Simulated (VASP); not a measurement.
Method: PBEsol GGA, VASP's PBE PAW potentials (set 64) (plane waves; VASP 6.6.1).

Gaps are without spin-orbit coupling. MnHO2 was run ferromagnetic, with one Mn atom per cell.

Task: Order these relaxed crystals by band gap, smallest first: MnHO2, Cm (8); GaS, P6_3/mmc (194); TePb2S, R-3m (166); InGaP2, R3m (160).

Result: MnHO2, Cm (8) (0.26 eV), TePb2S, R-3m (166) (0.40 eV), InGaP2, R3m (160) (0.67 eV), GaS, P6_3/mmc (194) (1.75 eV)
